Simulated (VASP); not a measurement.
# AlBSb2 (R3m) in VASP: single point with PBE

Aim: the single point of AlBSb2 with PBE.

All numbers are computed with VASP 6.6.1; they aren't measurements. Logs are shortened: lines on timing, memory, paths and dates and some standing lists are left out, and cuts for length are marked.

### Step 1. The cell of the first run

The structure is trigonal, space group R3m (No. 160). Conventional cell: a = 4.030 Å, b = 4.030 Å, c = 20.267 Å, α = 90.00°, β = 90.00°, γ = 120.00°. B (site symmetry 3m) has 4 Sb at 2.29 to 2.43 Å within 3.0 Å. Al (site symmetry 3m) has 4 Sb at 2.57 to 2.67 Å within 3.4 Å. Sb (site symmetry 3m) has 3 B at 2.43 Å and 1 Al at 2.67 Å within 3.2 Å. Sb (site symmetry 3m) has 1 B at 2.29 Å and 3 Al at 2.57 Å within 3.0 Å.

### Step 2. Single point, PBE

File INCAR:

```
SYSTEM = AlBSb2
PREC = Accurate
ENCUT = 500
EDIFF = 1E-6
ISMEAR = -1
SIGMA = 0.02
LREAL = .False.
LASPH = .True.
NELM = 120
ALGO = Normal
ISIF = 2
LWAVE = .False.
LCHARG = .False.
GGA = PE
NBANDS = 16
GGA_COMPAT = .False.
```

File KPOINTS:

```
Automatic mesh
0
Gamma
  6 6 6
  0 0 0
```

File POSCAR:

```
AlBSb2
1.0
    2.0150297982      1.1633779965      6.7555684055
   -2.0150297982      1.1633779965      6.7555684055
    0.0000000000     -2.3267559929      6.7555684055
B Al Sb
1 1 2
Direct
    0.9986268321     -0.0013731679     -0.0013731679
    0.4988472627      0.4988472627      0.4988472627
    0.3668812454      0.3668812454      0.3668812454
    0.8856446597      0.8856446597      0.8856446597
```

Potentials or basis: VASP PAW PBE potentials, release 64 (B, Al, Sb).

On the command line:

```
> cat potpaw_PBE.64/B/POTCAR potpaw_PBE.64/Al/POTCAR potpaw_PBE.64/Sb/POTCAR > POTCAR
> mpirun -np 1 vasp_std > vasp.out
```

OUTCAR:

```text
SYSTEM = AlBSb2
   PREC = Accurate
   ENCUT = 500
   EDIFF = 1E-6
   ISMEAR = -1
   LREAL = .False.
   LASPH = .True.
   NELM = 120
   ISIF = 2
   GGA = PE

 ion  position               nearest neighbor table
   1  0.999  0.999  0.999-   4 2.29   3 2.43   3 2.43   3 2.43
   2  0.499  0.499  0.499-   4 2.57   4 2.57   4 2.57   3 2.67
   3  0.367  0.367  0.367-   1 2.43   1 2.43   1 2.43   2 2.67
   4  0.886  0.886  0.886-   1 2.29   2 2.57   2 2.57   2 2.57

  LATTYP: Found a trigonal (rhomboedric) cell.
 ALAT       =     7.1450330952
 COS(alpha) =     0.8409314025

  Lattice vectors:

 A1 = (   2.0150297982,   1.1633779965,   6.7555684055)
 A2 = (  -2.0150297982,   1.1633779965,   6.7555684055)
 A3 = (   0.0000000000,  -2.3267559929,   6.7555684055)

Analysis of symmetry for initial positions (statically):
=====================================================================
 Subroutine PRICEL returns:
 Original cell was already a primitive cell.

 Routine SETGRP: Setting up the symmetry group for a
 trigonal (rhombohedral) supercell.

 Subroutine GETGRP returns: Found  6 space group operations
 (whereof  6 operations were pure point group operations)
 out of a pool of 12 trial point group operations.

The static configuration has the point symmetry C_3v.

Analysis of symmetry for dynamics (positions and initial velocities):
=====================================================================
 Subroutine PRICEL returns:
 Original cell was already a primitive cell.

 Routine SETGRP: Setting up the symmetry group for a
 trigonal (rhombohedral) supercell.

 Subroutine GETGRP returns: Found  6 space group operations
 (whereof  6 operations were pure point group operations)
 out of a pool of 12 trial point group operations.

The dynamic configuration has the point symmetry C_3v.

 Subroutine INISYM returns: Found  6 space group operations
 (whereof  6 operations are pure point group operations),
 and found     1 'primitive' translations

----------------------------------------------------------------------------------------

                                     Primitive cell

  volume of cell :      95.0201

  direct lattice vectors                    reciprocal lattice vectors
     2.015029798  1.163377996  6.755568406     0.248135288  0.143260976  0.049342011
    -2.015029798  1.163377996  6.755568406    -0.248135288  0.143260976  0.049342011
     0.000000000 -2.326755993  6.755568406     0.000000000 -0.286521951  0.049342011

  length of vectors
     7.145033095  7.145033095  7.145033095     0.290739510  0.290739510  0.290739510

  position of ions in fractional coordinates (direct lattice)
     0.998626832  0.998626832  0.998626832
     0.498847263  0.498847263  0.498847263
     0.366881245  0.366881245  0.366881245
     0.885644660  0.885644660  0.885644660

  ion indices of the primitive-cell ions
   primitive index   ion index
                 1           1
                 2           2
                 3           3
                 4           4

----------------------------------------------------------------------------------------

 KPOINTS: Automatic mesh

Automatic generation of k-mesh.
 Grid dimensions read from file:
 generate k-points for:    6    6    6

 Generating k-lattice:

  Cartesian coordinates                     Fractional coordinates (reciprocal lattice)
     0.041355881  0.023876829  0.008223669     0.166666667 -0.000000000 -0.000000000
    -0.041355881  0.023876829  0.008223669    -0.000000000  0.166666667 -0.000000000
     0.000000000 -0.047753659  0.008223669    -0.000000000 -0.000000000  0.166666667

  Length of vectors
     0.048456585  0.048456585  0.048456585

  Shift w.r.t. Gamma in fractional coordinates (k-lattice)
     0.000000000  0.000000000  0.000000000

 Subroutine IBZKPT returns following result:
 ===========================================

 Found     32 irreducible k-points:

 Following reciprocal coordinates:
            Coordinates               Weight
  0.000000  0.000000  0.000000      1.000000
  0.166667 -0.000000  0.000000      6.000000
  0.333333 -0.000000  0.000000      6.000000
  0.500000  0.000000  0.000000      3.000000
  0.166667  0.166667  0.000000      6.000000
  0.333333  0.166667  0.000000     12.000000
[... 16 lines left out ...]
  0.500000  0.500000  0.166667      6.000000
 -0.333333  0.500000  0.166667     12.000000
 [... further k-points ...]
   k-points           NKPTS =     32   k-points in BZ     NKDIM =     32   number of bands    NBANDS=     16
   number of dos      NEDOS =    301   number of ions     NIONS =      4
   total plane-waves  NPLWV = 157464
   dimension x,y,z NGX =    54 NGY =   54 NGZ =   54
   dimension x,y,z NGXF=   108 NGYF=  108 NGZF=  108
   ions per type =               1   1   2
   NGX,Y,Z   is equivalent  to a cutoff of  12.56, 12.56, 12.56 a.u.
   NGXF,Y,Z  is equivalent  to a cutoff of  25.13, 25.13, 25.13 a.u.
 SYSTEM =  AlBSb2
   PREC   = accura    normal or accurate (medium, high low for compatibility)
   ISTART =      0    job   : 0-new  1-cont  2-samecut
   ICHARG =      2    charge: 1-file 2-atom 10-const
   ISPIN  =      1    spin polarized calculation?
   LNONCOLLINEAR =      F non collinear calculations
   LSORBIT =      F    spin-orbit coupling
   LASPH  =      T    aspherical Exc in radial PAW
   ENCUT  =  500.0 eV  36.75 Ry    6.06 a.u.  13.03 13.03 13.03*2*pi/ulx,y,z
   NELM   =    120;   NELMIN=  2; NELMDL= -5     # of ELM steps
   EDIFF  = 0.1E-05   stopping-criterion for ELM
   LREAL  =      F    real-space projection
   EDIFFG = 0.1E-04   stopping-criterion for IOM
   NSW    =      0    number of steps for IOM
   IBRION =     -1    ionic relax: 0-MD 1-quasi-New 2-CG
   NFREE  =      0    steps in history (QN), initial steepest desc. (CG)
   ISIF   =      2    stress and relaxation
   ISYM   =      2    0-nonsym 1-usesym 2-fastsym
   POTIM  = 0.5000    time-step for ionic-motion
   TEBEG  =    0.0;   TEEND  =   0.0 temperature during run
   PSTRESS=    0.0 pullay stress
   NELECT =      16.0000    total number of electrons
   NUPDOWN=      -1.0000    fix difference up-down
   EMIN   =  10.00;   EMAX   =-10.00  energy-range for DOS
   EFERMI =   0.00;   METHOD = LEGACY
   ISMEAR =    -1;   SIGMA  =   0.02  broadening in eV -4-tet -1-fermi 0-gaus
   EFERMI_NEDOS =   21; number of points for ismear=-14 and -15
   IALGO  =     38    algorithm
   IMIX   =      4    mixing-type and parameters
     AMIX     =   0.40;   BMIX     =  1.00
     AMIX_MAG =   1.60;   BMIX_MAG =  1.00
  volume/ion in A,a.u.               =      23.76       160.31
  Fermi-wavevector in a.u.,A,eV,Ry     =   0.904016  1.708343 11.119304  0.817246
  Thomas-Fermi vector in A             =   2.027412
   LORBIT       =      0    0 simple, 1 ext, 2 COOP (PROOUT), +10 PAW based schemes
   GGA     = PE    functional components
   LHFCALC =     F    Hartree Fock is set to
   AEXX    =    0.0000 exact exchange contribution
   IVDW    =     0    specifies the selected vdW correction
   LEPSILON=     F    determine dielectric tensor
   LRPA    =     F    only Hartree local field effects (RPA)
 non-spin polarized calculation
  energy-cutoff  :      500.00
  volume of cell :       95.02
 maximum number of plane-waves:      2446
 NGX is ok and might be reduce to    54
   NGX = 27   NGY = 27   NGZ = 27

 number of electron      16.0000000 magnetization

 Free energy of the ion-electron system (eV)
  ---------------------------------------------------
  ext. energy  EPLUGINS =         0.00000000
  ---------------------------------------------------
  free energy    TOTEN  =       -17.45996730 eV

  energy without entropy =      -17.45939218  energy(sigma->0) =      -17.45967974

 E-fermi :   6.2638     XC(G=0):  -9.1958

 val. band max:        6.1997175608   @ k =   0.1667   0.1667   0.1667
 cond. band min:       6.2716840125   @ k =   0.1667   0.1667   0.1667
 fundamental gap:      0.0719664517
 Fermi energy:         6.2637764800

 k-point     1 :       0.0000    0.0000    0.0000
  band No.  band energies     occupation
      1      -6.1475      2.00000
      2      -4.1615      2.00000
      3      -0.8127      2.00000
      4       4.4017      2.00000
      5       4.4017      2.00000
      6       5.6199      2.00000
[... 8 lines left out ...]
     15       9.9330      0.00000
     16      12.2036      0.00000

 k-point     2 :       0.1667   -0.0000    0.0000
  band No.  band energies     occupation
      1      -5.8581      2.00000
      2      -3.9449      2.00000
      3      -0.6192      2.00000
      4       2.6866      2.00000
      5       3.9893      2.00000
      6       4.2463      2.00000
[... 8 lines left out ...]
     15      11.0563      0.00000
     16      12.6859      0.00000

 k-point     3 :       0.3333   -0.0000    0.0000
  band No.  band energies     occupation
      1      -5.0415      2.00000
      2      -3.5024      2.00000
      3      -0.5688      2.00000
      4       1.4076      2.00000
      5       1.9043      2.00000
      6       3.3738      2.00000
[... 8 lines left out ...]
     15      12.1768      0.00000
     16      12.2139      0.00000

 k-point     4 :       0.5000    0.0000    0.0000
  band No.  band energies     occupation
      1      -4.1570      2.00000
      2      -3.6536      2.00000
      3      -0.7374      2.00000
      4       0.4878      2.00000
      5       2.2025      2.00000
      6       2.5731      2.00000
[... 8 lines left out ...]
     15      11.8669      0.00000
     16      12.2256      0.00000
[... 324 lines left out ...]
 k-point    22 :      -0.1667    0.3333    0.1667
  band No.  band energies     occupation
      1      -4.4016      2.00000
      2      -3.2402      2.00000
      3      -0.9057      2.00000
      4       0.4583      2.00000
      5       2.1739      2.00000
      6       2.3619      2.00000
[... 8 lines left out ...]
     15      12.2089      0.00000
     16      13.1344      0.00000

 k-point    23 :       0.5000    0.5000    0.1667
  band No.  band energies     occupation
      1      -4.8551      2.00000
      2      -3.8784      2.00000
      3      -0.2702      2.00000
      4       0.8545      2.00000
      5       2.8733      2.00000
      6       3.1977      2.00000
[... 8 lines left out ...]
     15      13.0249      0.00000
     16      13.3633      0.00000

 k-point    24 :      -0.3333    0.5000    0.1667
  band No.  band energies     occupation
      1      -4.2298      2.00000
      2      -3.5248      2.00000
      3      -0.8330      2.00000
      4       0.2628      2.00000
      5       2.2543      2.00000
      6       3.0212      2.00000
[... 8 lines left out ...]
     15      12.5306      0.00000
     16      13.4251      0.00000

 [... further k-points ...]

------------------------ aborting loop because EDIFF is reached ----------------------------------------

  FORCE on cell =-STRESS in cart. coord.  units (eV):
  Direction    XX          YY          ZZ          XY          YZ          ZX
  --------------------------------------------------------------------------------------
  -------------------------------------------------------------------------------------
  Total        0.8306148      0.8306148      0.9166185      0.0000000      0.0000000      0.0000000
  in kB       14.0053756     14.0053756     15.4555248      0.0000000      0.0000000      0.0000000
  external PRESSURE =      14.4887587 kB  Pullay stress =       0.0000000 kB

 VOLUME and BASIS-vectors are now :
 -----------------------------------------------------------------------------
  energy-cutoff  :      500.00
  volume of cell :       95.02
      direct lattice vectors                 reciprocal lattice vectors
     2.015029798  1.163377996  6.755568406     0.248135288  0.143260976  0.049342011
    -2.015029798  1.163377996  6.755568406    -0.248135288  0.143260976  0.049342011
     0.000000000 -2.326755993  6.755568406     0.000000000 -0.286521951  0.049342011

 POSITION                                       TOTAL-FORCE (eV/Angst)
 -----------------------------------------------------------------------------------
      0.00000      0.00000     20.23888         0.000000      0.000000      0.093748
      0.00000      0.00000     10.10999         0.000000     -0.000000     -0.119811
      0.00000      0.00000      7.43547         0.000000     -0.000000     -0.102519
      0.00000      0.00000     17.94910         0.000000      0.000000      0.128582
 -----------------------------------------------------------------------------------
    total drift:                               -0.000000      0.000000     -0.000638

  FREE ENERGIE OF THE ION-ELECTRON SYSTEM (eV)
  ---------------------------------------------------
  free  energy   TOTEN  =       -17.4599672990 eV

  energy  without entropy=      -17.4593921767  energy(sigma->0) =      -17.45967974
```

Wall time 2.9 min (1 thread of Intel Xeon (Emerald Rapids), shared host); peak memory 0.42 GiB.

Results:

```yaml
Free_energy: -17.4600 eV
Pressure: 1.4 GPa
Largest_force: 0.129 eV/Å
Band_gap_on_the_k_mesh: zero (bands 8 and 9 overlap by 0.03 eV)
```

Forces on the atoms (eV/Å):
```
B    0.000  0.000  0.094
Al   0.000  0.000 -0.120
Sb   0.000  0.000 -0.103
Sb   0.000  0.000  0.129
```

Levels at points of the mesh, in eV from the Fermi level:
```tsv
k point	band 5	band 6	band 7	band 8	band 9	band 10	band 11	band 12
(0.00, 0.00, 0.00)	-1.86	-0.64	-0.20	0.03	0.03	1.75	2.25	2.25
(0.50, 0.00, 0.00)	-4.06	-3.69	-3.14	-1.83	0.83	1.87	3.00	3.76
(0.50, 0.50, 0.00)	-3.38	-3.35	-1.78	-1.33	0.17	0.58	1.21	3.16
(0.50, 0.50, 0.50)	-1.76	-1.76	-0.33	-0.33	0.10	2.32	2.78	2.78
```

Caveat: semilocal functionals underestimate gaps, and a narrow one can read as zero; spin-orbit coupling is left out, which moves the levels of the heavy elements.

The gap in the log of VASP goes by the Fermi energy; the results here count the filled bands.